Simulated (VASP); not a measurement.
GaP (zinc blende): the mBJ gap over mesh and path against the volume, with the cell scaled uniformly; PBEsol's own equilibrium is at 20.045 Å³/atom. VASP (PAW), 400 eV cut-off, 9×9×9 Γ-centred mesh, Gaussian smearing of 0.050 eV, potentials Ga_d P. mBJ is a potential without an energy functional, so only the levels count. Fit the value as a straight line in ln V.

```tsv
V (Å³/atom)	mBJ gap over mesh and path (eV)
17.639	2.066
18.241	2.155
18.842	2.231
19.444	2.300
20.045	2.362
20.646	2.416
```

### Question
Fit the rows as the text says and predict the value at 21.248.

### Answer
The slope against ln V is 2.22 eV, the volume deformation potential of this gap. The line misses the rows by up to 0.011 and gives 2.490 at 21.248. The run gave 2.442, -0.048 from the line. Part of the miss is the curvature already seen in the rows, but the rise also slows abruptly in this last step. That points to the conduction-band minimum moving from near X to another valley, such as Γ, whose gap shrinks on expansion. The slope holds only for the gap to the valley near X.

Left out are failed runs and those whose mesh is unfit for this quantity.

The compound is GaP in the zinc blende structure.
